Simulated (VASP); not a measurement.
VASP runs on Bi₂Te₃ (space group R-3m) share one base input (PBE GGA, plane waves, VASP's PBE PAW potentials (set 64)) and change the settings named in each case.

### POSCAR
```
Bi2Te3
21.9822740
  0.1027239493   0.0593076949   0.5000000000
 -0.1027239493   0.0593076949   0.5000000000
  0.0000000000  -0.1186154353   0.5000000000
Bi Te
2 3
direct
  0.6031700000   0.6031700000   0.6031700000
  0.3968300000   0.3968300000   0.3968300000
  0.7831930000   0.7831930000   0.7831930000
  0.2168070000   0.2168070000   0.2168070000
  0.0000000000   0.0000000000   0.0000000000
```

INCAR:
```
ENCUT=300
LCHARG=.False.
LMAXMIX=4   # l cut-off of mixed one-centre charges
GGA=PE   # PBE
LREAL=.False.
LWAVE=.False.
ISMEAR=-1   # Fermi-Dirac
ISIF=2   # forces and stress, cell fixed
ALGO=Normal
NELM=100
SIGMA=0.02
LASPH=.True.
EDIFF=1E-6   # SCF stop (eV)
SYSTEM=Bi2Te3
PREC=Accurate
```

File KPOINTS:
```
Automatic mesh
0
Gamma
4 4 4
0 0 0
```

POTCAR, in this order: Bi_d Te (PBE.64 set). Program: vasp_std.

| change | E(σ→0) (eV/atom) | pressure (GPa) | largest force (eV/Å) | −TS (eV) |
|---|---|---|---|---|
| base run | -3.6675 | -2.20 | 0.322 | 0.0000 |
| GGA removed, POTCAR Bi_d Te (LDA.64 set) | -4.2302 | -5.05 | 0.524 | 0.0000 |
| GGA_COMPAT = .FALSE., LNONCOLLINEAR = .TRUE., LSORBIT = .TRUE., MAGMOM = 0.0 0.0 0.0 0.0 0.0 0.0 0.0 0.0 0.0 0.0 0.0 0.0 0.0 0.0 0.0, program vasp_ncl | -4.0042 | -1.77 | 0.191 | -0.0010 |
| KPOINTS 7×7×7 Γ-centred mesh | … | … | … | … |

### Question
What belongs in the gaps?

### Answer

- KPOINTS 7×7×7 Γ-centred mesh, E(σ→0) (eV/atom): -3.6671
- KPOINTS 7×7×7 Γ-centred mesh, pressure (GPa): -2.12
- KPOINTS 7×7×7 Γ-centred mesh, largest force (eV/Å): 0.305
- KPOINTS 7×7×7 Γ-centred mesh, −TS (eV): 0.0000

Energies of different potentials or functionals have different zeros.  Unless said otherwise, spin-orbit coupling is left out, though it shifts the bands of the heavy elements here.

The structure comes from a computed database's Bi2Te3 entry; how it stands against other phases isn't given here. The cell was not relaxed at this level, forces remain on its atoms, its lattice was scaled by up to 2.5 %.
